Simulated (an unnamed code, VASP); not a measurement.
# In2O3 (partly crystallised In2O3) in two plane-wave programs, part 2 of 2

Wanted: the spread between two codes on one cell, functional and k mesh. Of the first pair: The cell is taken from a series of runs on this material, whose earlier steps may have relaxed, scaled, displaced or heated it; both programs get it as it stands.

VASP 6.6.1 and the unnamed code.

So far. Step 2 (VASP: single point, PBE, pair 1): The run ends at a pressure of -1.50 GPa, with forces up to 0.99 eV/Å.

**6. VASP: single point, PBE, start cell, pair 2**

Level of this step: PBE; plane waves and PAW (In_d, O) (VASP).

The same cell, functional, mesh and smearing now go to VASP, with its own data sets.

INCAR

```
SYSTEM = In13O20
PREC = Accurate
ENCUT = 520
EDIFF = 1E-06
NELM = 120
ISMEAR = 0
SIGMA = 0.025
LREAL = Auto
ALGO = Normal
GGA = PE
NBANDS = 504
LORBIT = 11
LWAVE = .FALSE.
LCHARG = .FALSE.
ISIF = 2
LASPH = .TRUE.
GGA_COMPAT = .FALSE.
NCORE = 2
```

POSCAR

```
In13O20
1.0
   11.1418200000      0.0000000000      0.0000000000
    0.0000000000     11.1418200000      0.0000000000
    0.0000000000      0.0000000000     11.1418200000
In O
39 60
Direct
    0.6991227645      0.7420241935      0.6372387994
    0.8796587990      0.7073978937      0.3331143386
[... 1 atom line left out ...]
    0.9924590417      0.4437874602      0.0748800465
    0.0363764627      0.2100644239      0.5767729150
[... 1 atom line left out ...]
    0.8987221118      0.4503303769      0.7970780357
[... 1 atom line left out ...]
    0.5692427270      0.4852259326      0.8630905902
[... 2 atom lines left out ...]
    0.3196694974      0.4698963006      0.0274461443
[... 2 atom lines left out ...]
    0.8196775751      0.4782432314      0.5274542220
    0.3117085000      0.2201884432      0.4708656216
[... 2 atom lines left out ...]
    0.0692077237      0.4628956490      0.3630825126
    0.2900782816      0.7211568667      0.4784855616
    0.3987140342      0.4978001799      0.2970699580
[... 4 atom lines left out ...]
    0.3970805488      0.7324476612      0.7823856426
[... 1 atom line left out ...]
    0.3796596965      0.2407326631      0.8331134411
    0.4924689144      0.5043430965      0.5748701738
[... 4 atom lines left out ...]
    0.9829991868      0.7094442380      0.6368977420
[... 1 atom line left out ...]
    0.1052880050      0.1891522211      0.8605865110
    0.0762083753      0.7000202839      0.9092320644
[... 1 atom line left out ...]
    0.6395274740      0.2502822699      0.6911976679
    0.0716310262      0.5754894622      0.7570935449
    0.4670870648      0.6366105358      0.4204968309
    0.4874158800      0.1630613311      0.5603124086
[... 3 atom lines left out ...]
    0.4838437526      0.3740681504      0.7272599988
    0.5560222657      0.6299599168      0.7081338596
    0.4097624984      0.3836895588      0.4516676809
    0.4766276964      0.3499966792      0.9756664531
[... 2 atom lines left out ...]
    0.8228906947      0.5925782323      0.6860459063
[... 2 atom lines left out ...]
    0.2147764010      0.8153425562      0.8397999609
    0.1290363693      0.8207904992      0.5706967084
    0.4210532929      0.5981787536      0.1361177976
    0.2736357256      0.0756788388      0.8208084496
[... 2 atom lines left out ...]
    0.9097616009      0.5644409980      0.9516667833
    0.0244933054      0.0768994653      0.7235981195
    0.1427414911      0.3217876433      0.4620699311
    0.9670861673      0.3115200210      0.9205138837
    0.2219206557      0.5928744137      0.3365787636
    0.3844075743      0.8730171552      0.6544442470
[... 2 atom lines left out ...]
    0.3195976959      0.6031869120      0.6208680449
[... 2 atom lines left out ...]
    0.6520568453      0.3798661260      0.5408182864
    0.1520577428      0.5682734060      0.0408371343
[... 1 atom line left out ...]
    0.9235744250      0.7959292108      0.8178466355
[... 1 atom line left out ...]
    0.9766267989      0.5981428528      0.4756583754
[... 6 atom lines left out ...]
    0.3571678595      0.5579160317      0.8608467916
    0.1965029053      0.0862067418      0.5425863997
    0.9210613706      0.3499518032      0.6361169001
[... 5 atom lines left out ...]
    0.2169932740      0.2975276930      0.7174411362
[... 2 atom lines left out ...]
    0.2304560655      0.3001933257      0.9630922058
[... 3 atom lines left out ...]
    0.7736258529      0.8724517179      0.3208183223
```

KPOINTS

```
Automatic mesh
0
Gamma
1 1 1
0 0 0
```

The projector-augmented-wave data sets are In_d and O (PBE family, release 64).

Run with:

```
> mpirun -np 8 vasp_gam
```

Numbers of over 12 decimals in the logs are rounded to 6 here.

What it wrote:

```text
[banner, memory and clock lines left out]
running    8 mpi-ranks, on    1 nodes
[...]
LDA part: xc-table for (Slater+PW92), standard interpolation
 POSCAR, INCAR and KPOINTS ok, starting setup
[...]
entering main loop
       N       E                     dE             d eps       ncg     rms          rms(c)
DAV:   1     0.213923892221E+05    0.21392E+05   -0.36842E+05  1008   0.277E+03
DAV:   2     0.586866995444E+04   -0.15524E+05   -0.15008E+05  1008   0.873E+02
DAV:   3     0.517628087888E+03   -0.53510E+04   -0.50699E+04  1008   0.391E+02
DAV:   4    -0.570001855568E+03   -0.10876E+04   -0.10531E+04  1384   0.172E+02
[...]
DAV:  33    -0.534804452942E+03    0.25973E-05   -0.13624E-05   560   0.501E-03    0.131E-02
DAV:  34    -0.534804455154E+03   -0.22126E-05   -0.17317E-06   656   0.416E-03    0.116E-02
DAV:  35    -0.534804454940E+03    0.21399E-06   -0.42826E-07   552   0.270E-03
   1 F= -.53480445E+03 E0= -.53478755E+03  d E =-.338054E-01
```

Parts of OUTCAR (step 6):

```text
  FREE ENERGIE OF THE ION-ELECTRON SYSTEM (eV)
  ---------------------------------------------------
  free  energy   TOTEN  =      -534.8044549404 eV

  energy  without entropy=     -534.7706495368  energy(sigma->0) =     -534.78755224
```

This run has no spin polarisation. Its electron count is odd, so without a moment it is a metal by construction.

**7. Side by side**

Forces on 9 of the 99 atoms, those with the largest forces and the largest differences (eV/Å; atoms numbered as in POSCAR):

```csv
atom,"unnamed code x, y, z","VASP x, y, z"
In12,"-0.150, 0.236, -1.073","-0.156, 0.228, -1.078"
In26,"-0.703, -0.891, -0.117","-0.708, -0.887, -0.116"
In28,"-0.213, 0.857, -0.555","-0.216, 0.866, -0.556"
In29,"-1.039, -0.281, 0.676","-1.040, -0.288, 0.681"
O40,"-0.700, 0.665, -0.013","-0.684, 0.626, -0.024"
O69,"0.466, 0.574, 0.003","0.455, 0.554, 0.036"
O84,"1.074, 0.573, 0.527","1.071, 0.572, 0.507"
O90,"-0.052, 0.032, -0.005","-0.070, 0.078, -0.022"
O92,"-0.341, -1.073, 0.403","-0.351, -1.066, 0.382"
```

The forces differ by 12 meV/Å r.m.s., which is 5.2 % of the r.m.s. force of 0.233 eV/Å (both taken over all components).

**8. The unnamed code: relaxation, PBE**

This run makes the geometry at which the two programs are then compared.

The structure compared here is the end of the unnamed-code relaxation.

This is the run of step 5 again, met here at its other cell.

**9. VASP: single point, PBE, relaxed atoms in a fixed cell, pair 3**

The same cell, functional, mesh and smearing now go to VASP, with its own data sets.

INCAR is that of step 6.

POSCAR

```
In13O20
1.0
   11.1418200000      0.0000000000      0.0000000000
    0.0000000000     11.1418200000      0.0000000000
    0.0000000000      0.0000000000     11.1418200000
In O
39 60
Direct
    0.6969600000      0.7424200000      0.6345700000
    0.8805400000      0.7058600000      0.3313500000
[... 1 atom line left out ...]
    0.9945300000      0.4438100000      0.0739300000
    0.0403300000      0.2094200000      0.5816100000
[... 1 atom line left out ...]
    0.9117800000      0.4531700000      0.7924400000
[... 1 atom line left out ...]
    0.5756100000      0.4907700000      0.8663700000
[... 2 atom lines left out ...]
    0.3244900000      0.4735200000      0.0226500000
[... 2 atom lines left out ...]
    0.8147100000      0.4744100000      0.5268000000
    0.3091500000      0.2176200000      0.4719500000
[... 2 atom lines left out ...]
    0.0686400000      0.4630500000      0.3647700000
    0.2911900000      0.7214500000      0.4868300000
    0.3959700000      0.4959200000      0.3017000000
[... 4 atom lines left out ...]
    0.3906500000      0.7318100000      0.7774600000
[... 1 atom line left out ...]
    0.3747800000      0.2472800000      0.8254100000
    0.4739500000      0.5013900000      0.5854100000
[... 4 atom lines left out ...]
    0.9844100000      0.7074200000      0.6327800000
[... 1 atom line left out ...]
    0.1029300000      0.1876700000      0.8594200000
    0.0784000000      0.6950200000      0.9043300000
[... 1 atom line left out ...]
    0.6424200000      0.2529100000      0.6939100000
    0.0657200000      0.5814000000      0.7513700000
    0.4656300000      0.6339500000      0.4248200000
    0.4830800000      0.1620200000      0.5593600000
[... 3 atom lines left out ...]
    0.4842800000      0.3757800000      0.7322300000
    0.5604200000      0.6274100000      0.7067700000
    0.4052200000      0.3815600000      0.4535600000
    0.4779700000      0.3521000000      0.9755500000
[... 2 atom lines left out ...]
    0.8209300000      0.5932000000      0.6831600000
[... 2 atom lines left out ...]
    0.2134900000      0.8179100000      0.8409900000
    0.1267200000      0.8223800000      0.5684200000
[... 1 atom line left out ...]
    0.2758700000      0.0755700000      0.8206700000
[... 2 atom lines left out ...]
    0.9146900000      0.5651600000      0.9504700000
    0.0234500000      0.0680700000      0.7240600000
    0.1389700000      0.3137300000      0.4530800000
    0.9682300000      0.3117500000      0.9194900000
    0.2210000000      0.5916300000      0.3416600000
    0.3818300000      0.8772400000      0.6536500000
[... 2 atom lines left out ...]
    0.3192600000      0.6135200000      0.6360300000
[... 2 atom lines left out ...]
    0.6479800000      0.3769800000      0.5416300000
    0.1575400000      0.5692700000      0.0385800000
[... 1 atom line left out ...]
    0.9186900000      0.7994700000      0.8196900000
[... 1 atom line left out ...]
    0.9720200000      0.5961300000      0.4724700000
[... 1 atom line left out ...]
    0.5302500000      0.1243500000      0.7994500000
[... 4 atom lines left out ...]
    0.4131000000      0.5971000000      0.9059400000
    0.1965400000      0.0801900000      0.5386300000
    0.9157400000      0.3454100000      0.6349300000
[... 5 atom lines left out ...]
    0.2012600000      0.2665500000      0.7068900000
[... 2 atom lines left out ...]
    0.2335200000      0.3028500000      0.9576900000
[... 3 atom lines left out ...]
    0.7720100000      0.8703700000      0.3206100000
```

KPOINTS is that of step 6.

Run with:

```
> mpirun -np 8 vasp_gam
```

What it wrote:

```text
[... set-up lines as in an earlier step ...]
 entering main loop
       N       E                     dE             d eps       ncg     rms          rms(c)
DAV:   1     0.213917656999E+05    0.21392E+05   -0.36852E+05  1008   0.277E+03
DAV:   2     0.588141247054E+04   -0.15510E+05   -0.14987E+05  1008   0.874E+02
DAV:   3     0.509157194161E+03   -0.53723E+04   -0.50757E+04  1016   0.391E+02
DAV:   4    -0.570879042513E+03   -0.10800E+04   -0.10452E+04  1360   0.173E+02
[...]
DAV:  34    -0.536154060478E+03   -0.11318E-05   -0.68934E-06   592   0.434E-03    0.348E-02
DAV:  35    -0.536154058313E+03    0.21642E-05   -0.83408E-07   584   0.389E-03    0.193E-02
DAV:  36    -0.536154058641E+03   -0.32784E-06   -0.71488E-07   552   0.211E-03
   1 F= -.53615406E+03 E0= -.53613423E+03  d E =-.396564E-01
```

Parts of OUTCAR (step 9):

```text
  FREE ENERGIE OF THE ION-ELECTRON SYSTEM (eV)
  ---------------------------------------------------
  free  energy   TOTEN  =      -536.1540586412 eV

  energy  without entropy=     -536.1144022873  energy(sigma->0) =     -536.13423046
```

The run ends at a pressure of -1.49 GPa, with forces up to 0.062 eV/Å.

**10. Comparison**

The largest component of a force difference here is 49 meV/Å.

**11. What came out**

```
r.m.s. force difference (single point, PBE, pair 1)                                : 5.3 % of the r.m.s. force
r.m.s. force difference (single point, PBE, start cell, pair 2)                    : 5.2 % of the r.m.s. force
r.m.s. force difference (single point, PBE, relaxed atoms in a fixed cell, pair 3) : 12 meV/Å
```

What this shows: The r.m.s. force difference is 5.3 % of the r.m.s. force (single point, PBE, pair 1), beyond the 3 % picked in this series as the mark of a large difference. What causes the difference of the single point, PBE, start cell, pair 2 pair stays open here. What causes the difference of the single point, PBE, relaxed atoms in a fixed cell, pair 3 pair stays open here. Such differences can come from data sets, numerical settings and the points named under the comparisons, not from the functional's error against experiment.

[Lines on the potential files, build, host, timing and source positions are cut from VASP's logs without a mark.]

[Logs are printed without paths, hosts, clocks, repeated set-up lines and the standing remarks that a program may print on its own settings, such as how far it seeks lower states.]

[Hosts, paths, dates, database ids (printed as entryN), source tags and the programs' standing remarks are cut or masked in the printed files.]

[VASP runs that did not converge can be left out without a line of their own.]
